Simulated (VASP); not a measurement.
```
NbC
1.0
    3.16968     0.00000     0.00000
    0.00000     4.48260     0.00000
    0.00000     0.00000    24.55133
Nb C
6 6
Direct
  0.00000   0.00000   0.33862
  0.50000   0.50000   0.40317
  0.00000   0.00000   0.46772
  0.50000   0.50000   0.53228
  0.00000   0.00000   0.59683
  0.50000   0.50000   0.66138
  0.50000   0.00000   0.40317
  0.00000   0.50000   0.33862
  0.50000   0.00000   0.53228
  0.00000   0.50000   0.46772
  0.50000   0.00000   0.66138
  0.00000   0.50000   0.59683
```

Computed with PBE GGA, VASP's PBE PAW potentials (set 64) (plane waves; VASP). Numerical set-up: PREC = Normal, EDIFF = 1E-5, 450 eV cut-off, 9×6×1 Γ-centred mesh, first-order Methfessel-Paxton smearing of 0.10 eV, potentials Nb_sv C.

The ions are relaxed. Predict the relaxed structure.

```
NbC
1.0
    3.16968     0.00000     0.00000
    0.00000     4.48260     0.00000
    0.00000     0.00000    24.55133
Nb C
6 6
Cartesian
  0.00000   0.00000   8.49226
  1.58484   2.24130   9.80428
  0.00000   0.00000  11.45606
  1.58484   2.24130  13.09528
  0.00000   0.00000  14.74705
  1.58484   2.24130  16.05908
  1.58484   0.00000   9.86730
  0.00000   2.24130   8.30020
  1.58484   0.00000  13.05882
  0.00000   2.24130  11.49251
  1.58484   0.00000  16.25114
  0.00000   2.24130  14.68403
```

How much energy does the relaxation gain?

The energy (σ→0) changes by -71.5 meV/atom, in 11 ionic steps.

The cell is a thin slab with vacuum, built from NbC (rock salt): (110) face.
